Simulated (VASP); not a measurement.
# Cr in VASP: single point with PBE

Aim: the single point of Cr with PBE.

Everything below comes from runs of VASP 6.6.1. Logs are shortened: lines on timing, memory, paths and dates and some standing lists are left out, and cuts for length are marked.

### 1 The cell of the first run

The cell holds a slab with vacuum, 2 atoms: a = 2.432 Å, b = 4.864 Å, c = 14.000 Å, α = 90.00°, β = 90.00°, γ = 90.00°.

### 2 Single point, PBE, collinear spin, antiferromagnetic start

Contents of INCAR:

```
SYSTEM = Cr
  PREC = Accurate
  ENCUT = 520
  EDIFF = 1E-7
  ISMEAR = -1
  SIGMA = 0.1
  LREAL = .False.
  LASPH = .True.
  NELM = 150
  ALGO = Normal
  ISIF = 2
  LWAVE = .False.
  LCHARG = .False.
  ISPIN = 2
  MAGMOM = 2.8 -2.8
  LORBIT = 11
  LMAXMIX = 4
  GGA = PE
  NBANDS = 23
```

Contents of KPOINTS:

```
regular mesh
0
Gamma
  16 8 1
  0 0 0
```

Contents of POSCAR:

```
Cr
1.0
    2.4320000000      0.0000000000      0.0000000000
    0.0000000000      4.8640000000      0.0000000000
    0.0000000000      0.0000000000     14.0000000000
Cr
2
Direct
    0.0000000000      0.0000000000      0.5000000000
    0.0000000000      0.5000000000      0.5000000000
```

Potentials or basis: VASP PAW PBE potentials, release 64 (Cr_pv).

Run with:

```console
cat potpaw_PBE.64/Cr_pv/POTCAR > POTCAR
mpirun -np 1 vasp_std > vasp.out
```

OUTCAR:

```text
SYSTEM = Cr
   PREC = Accurate
   ENCUT = 520
   EDIFF = 1E-7
   ISMEAR = -1
   LREAL = .False.
   LASPH = .True.
   NELM = 150
   ISIF = 2
   ISPIN = 2
   LORBIT = 11
   GGA = PE

 ion  position               nearest neighbor table
   1  0.000  0.000  0.500-   2 2.43   2 2.43
   2  0.000  0.500  0.500-   1 2.43   1 2.43

  LATTYP: Found a simple orthorhombic cell.
 ALAT       =     2.4320000000
 B/A-ratio  =     2.0000000000
 C/A-ratio  =     5.7565789474

  Lattice vectors:

 A1 = (   2.4320000000,   0.0000000000,   0.0000000000)
 A2 = (   0.0000000000,   4.8640000000,   0.0000000000)
 A3 = (   0.0000000000,   0.0000000000,  14.0000000000)

Analysis of symmetry for initial positions (statically):
=====================================================================
 Subroutine PRICEL returns following result:

  LATTYP: Found a simple tetragonal cell.
 ALAT       =     2.4320000000
 C/A-ratio  =     5.7565789474

  Lattice vectors:

 A1 = (   2.4320000000,   0.0000000000,   0.0000000000)
 A2 = (   0.0000000000,   2.4320000000,   0.0000000000)
 A3 = (   0.0000000000,   0.0000000000,  14.0000000000)

   2 primitive cells build up your supercell.

 Routine SETGRP: Setting up the symmetry group for a
 simple orthorhombic supercell.

 Subroutine GETGRP returns: Found  8 space group operations
 (whereof  8 operations were pure point group operations)
 out of a pool of  8 trial point group operations.

The static configuration has the point symmetry D_2h.

Analysis of symmetry for dynamics (positions and initial velocities):
=====================================================================
 Subroutine PRICEL returns following result:

  LATTYP: Found a simple tetragonal cell.
 ALAT       =     2.4320000000
 C/A-ratio  =     5.7565789474

  Lattice vectors:

 A1 = (   2.4320000000,   0.0000000000,   0.0000000000)
 A2 = (   0.0000000000,   2.4320000000,   0.0000000000)
 A3 = (   0.0000000000,   0.0000000000,  14.0000000000)

   2 primitive cells build up your supercell.

 Routine SETGRP: Setting up the symmetry group for a
 simple orthorhombic supercell.

 Subroutine GETGRP returns: Found  8 space group operations
 (whereof  8 operations were pure point group operations)
 out of a pool of  8 trial point group operations.

The dynamic configuration has the point symmetry D_2h.

Analysis of structural, dynamic, and magnetic symmetry:
=====================================================================
 Subroutine PRICEL returns following result:

  LATTYP: Found a simple tetragonal cell.
 ALAT       =     2.4320000000
 C/A-ratio  =     5.7565789474

  Lattice vectors:

 A1 = (   2.4320000000,   0.0000000000,   0.0000000000)
 A2 = (   0.0000000000,   2.4320000000,   0.0000000000)
 A3 = (   0.0000000000,   0.0000000000,  14.0000000000)

   2 primitive cells build up your supercell.

 Routine SETGRP: Setting up the symmetry group for a
 simple orthorhombic supercell.

 Subroutine GETGRP returns: Found  8 space group operations
 (whereof  8 operations were pure point group operations)
 out of a pool of  8 trial point group operations.

The overall configuration has the point symmetry D_2h.

 Subroutine INISYM returns: Found  8 space group operations
 (whereof  8 operations are pure point group operations),
 and found     2 'primitive' translations

----------------------------------------------------------------------------------------

                                     Primitive cell

  volume of cell :      82.8047

  direct lattice vectors                    reciprocal lattice vectors
     2.432000000  0.000000000  0.000000000     0.411184211  0.000000000  0.000000000
     0.000000000  2.432000000  0.000000000     0.000000000  0.411184211  0.000000000
     0.000000000  0.000000000 14.000000000     0.000000000  0.000000000  0.071428571

  length of vectors
     2.432000000  2.432000000 14.000000000     0.411184211  0.411184211  0.071428571

  position of ions in fractional coordinates (direct lattice)
     0.000000000  0.000000000  0.500000000

  ion indices of the primitive-cell ions
   primitive index   ion index
                 1           1

----------------------------------------------------------------------------------------

 KPOINTS: regular mesh

Automatic generation of k-mesh.
 Grid dimensions read from file:
 generate k-points for:   16    8    1

 Generating k-lattice:

  Cartesian coordinates                     Fractional coordinates (reciprocal lattice)
     0.025699013  0.000000000  0.000000000     0.062500000  0.000000000  0.000000000
     0.000000000  0.025699013  0.000000000     0.000000000  0.125000000  0.000000000
     0.000000000  0.000000000  0.071428571     0.000000000  0.000000000  1.000000000

  Length of vectors
     0.025699013  0.025699013  0.071428571

  Shift w.r.t. Gamma in fractional coordinates (k-lattice)
     0.000000000  0.000000000  0.000000000

 Subroutine IBZKPT returns following result:
 ===========================================

 Found     45 irreducible k-points:

 Following reciprocal coordinates:
            Coordinates               Weight
  0.000000  0.000000  0.000000      1.000000
  0.062500  0.000000  0.000000      2.000000
  0.125000  0.000000  0.000000      2.000000
  0.187500  0.000000  0.000000      2.000000
  0.250000  0.000000  0.000000      2.000000
  0.312500  0.000000  0.000000      2.000000
[... 16 lines left out ...]
  0.250000  0.250000  0.000000      4.000000
  0.312500  0.250000  0.000000      4.000000
 [... further k-points ...]
   k-points           NKPTS =     45   k-points in BZ     NKDIM =     45   number of bands    NBANDS=     23
   number of dos      NEDOS =    301   number of ions     NIONS =      2
   total plane-waves  NPLWV =  69984
   dimension x,y,z NGX =    18 NGY =   36 NGZ =  108
   dimension x,y,z NGXF=    36 NGYF=   72 NGZF=  216
   ions per type =               2
   NGX,Y,Z   is equivalent  to a cutoff of  12.30, 12.30, 12.82 a.u.
   NGXF,Y,Z  is equivalent  to a cutoff of  24.61, 24.61, 25.65 a.u.
 SYSTEM =  Cr
   PREC   = accura    normal or accurate (medium, high low for compatibility)
   ISTART =      0    job   : 0-new  1-cont  2-samecut
   ICHARG =      2    charge: 1-file 2-atom 10-const
   ISPIN  =      2    spin polarized calculation?
   LNONCOLLINEAR =      F non collinear calculations
   LSORBIT =      F    spin-orbit coupling
   LASPH  =      T    aspherical Exc in radial PAW
   ENCUT  =  520.0 eV  38.22 Ry    6.18 a.u.   4.52  9.04 26.03*2*pi/ulx,y,z
   NELM   =    150;   NELMIN=  2; NELMDL= -5     # of ELM steps
   EDIFF  = 0.1E-06   stopping-criterion for ELM
   LREAL  =      F    real-space projection
   EDIFFG = 0.1E-05   stopping-criterion for IOM
   NSW    =      0    number of steps for IOM
   IBRION =     -1    ionic relax: 0-MD 1-quasi-New 2-CG
   NFREE  =      0    steps in history (QN), initial steepest desc. (CG)
   ISIF   =      2    stress and relaxation
   ISYM   =      2    0-nonsym 1-usesym 2-fastsym
   POTIM  = 0.5000    time-step for ionic-motion
   TEBEG  =    0.0;   TEEND  =   0.0 temperature during run
   PSTRESS=    0.0 pullay stress
   NELECT =      24.0000    total number of electrons
   NUPDOWN=      -1.0000    fix difference up-down
   EMIN   =  10.00;   EMAX   =-10.00  energy-range for DOS
   EFERMI =   0.00;   METHOD = LEGACY
   ISMEAR =    -1;   SIGMA  =   0.10  broadening in eV -4-tet -1-fermi 0-gaus
   EFERMI_NEDOS =   21; number of points for ismear=-14 and -15
   IALGO  =     38    algorithm
   IMIX   =      4    mixing-type and parameters
     AMIX     =   0.40;   BMIX     =  1.00
     AMIX_MAG =   1.60;   BMIX_MAG =  1.00
  volume/ion in A,a.u.               =      82.80       558.79
  Fermi-wavevector in a.u.,A,eV,Ry     =   0.859904  1.624984 10.060633  0.739436
  Thomas-Fermi vector in A             =   1.977329
   LORBIT       =     11    0 simple, 1 ext, 2 COOP (PROOUT), +10 PAW based schemes
   GGA     = PE    functional components
   LHFCALC =     F    Hartree Fock is set to
   AEXX    =    0.0000 exact exchange contribution
   IVDW    =     0    specifies the selected vdW correction
   LEPSILON=     F    determine dielectric tensor
   LRPA    =     F    only Hartree local field effects (RPA)
 spin polarized calculation
  energy-cutoff  :      520.00
  volume of cell :      165.61
 maximum number of plane-waves:      4510
   NGX =  9   NGY = 19   NGZ = 53

 number of electron      23.9999983 magnetization       0.0000000

 number of electron      23.9999983 magnetization      -0.0000000

 Free energy of the ion-electron system (eV)
  ---------------------------------------------------
  ext. energy  EPLUGINS =         0.00000000
  ---------------------------------------------------
  free energy    TOTEN  =       -14.46685132 eV

  energy without entropy =      -14.39155452  energy(sigma->0) =      -14.42920292

 E-fermi :  -2.1521     XC(G=0):  -3.3995

 val. band max:       -2.1843707319   @ k =   0.0000   0.5000   0.0000
 cond. band min:      -2.1512861187   @ k =   0.3750   0.0000   0.0000
 fundamental gap:      0.0330846132
 Fermi energy:        -2.1521085280

 spin component 1

 k-point     1 :       0.0000    0.0000    0.0000
  band No.  band energies     occupation
      1     -46.1542      1.00000
      2     -46.0349      1.00000
      3     -45.7471      1.00000
      4     -43.1414      1.00000
      5     -42.9270      1.00000
      6     -42.7276      1.00000
[... 613 lines left out ...]
     22       5.5913      0.00000
     23       6.2405      0.00000

 [... further k-points ...]

 spin component 2

 k-point     1 :       0.0000    0.0000    0.0000
  band No.  band energies     occupation
      1     -46.1542      1.00000
      2     -46.0349      1.00000
      3     -45.7471      1.00000
      4     -43.1414      1.00000
      5     -42.9270      1.00000
      6     -42.7276      1.00000
[... 613 lines left out ...]
     22       5.5913      0.00000
     23       6.2405      0.00000

 [... further k-points ...]
[... 5 lines left out ...]
  --------------------------------------------------------------------------------------
  -------------------------------------------------------------------------------------
  Total        2.9716087     -2.4158556     -0.0127848     -0.0000000      0.0000000      0.0000000
  in kB       28.7486215    -23.3720269     -0.1236858     -0.0000000      0.0000000      0.0000000
  external PRESSURE =       1.7509696 kB  Pullay stress =       0.0000000 kB

 VOLUME and BASIS-vectors are now :
 -----------------------------------------------------------------------------
  energy-cutoff  :      520.00
  volume of cell :      165.61
      direct lattice vectors                 reciprocal lattice vectors
     2.432000000  0.000000000  0.000000000     0.411184211  0.000000000  0.000000000
     0.000000000  4.864000000  0.000000000     0.000000000  0.205592105  0.000000000
     0.000000000  0.000000000 14.000000000     0.000000000  0.000000000  0.071428571

 POSITION                                       TOTAL-FORCE (eV/Angst)
 -----------------------------------------------------------------------------------
      0.00000      0.00000      7.00000         0.000000      0.000000      0.000000
      0.00000      2.43200      7.00000        -0.000000     -0.000000      0.000000
 -----------------------------------------------------------------------------------
    total drift:                                0.000000      0.000000      0.000000

  FREE ENERGIE OF THE ION-ELECTRON SYSTEM (eV)
  ---------------------------------------------------
  free  energy   TOTEN  =       -14.4668513223 eV

  energy  without entropy=      -14.3915545188  energy(sigma->0) =      -14.42920292

 total charge

# of ion       s       p       d       tot
------------------------------------------
    1        0.386   6.168   4.164  10.718
    2        0.386   6.168   4.164  10.718
--------------------------------------------------
tot          0.772  12.336   8.328  21.436

 magnetization (x)

# of ion       s       p       d       tot
------------------------------------------
    1        0.090   0.049   2.967   3.107
    2       -0.090  -0.049  -2.967  -3.107
--------------------------------------------------
tot          0.000   0.000   0.000   0.000
```

Wall time 9.3 min (1 thread of AMD EPYC 9R45 (Zen 5), shared host); peak memory 0.42 GiB.

What came out:

- Free energy: -14.4669 eV
- Band gap on the k mesh: zero (filled and empty bands overlap)
- Net moment: 0.00 μB per cell
- Site moments: Cr +3.11, -3.11 μB
- Valence electrons inside the program's atomic spheres: Cr 10.72
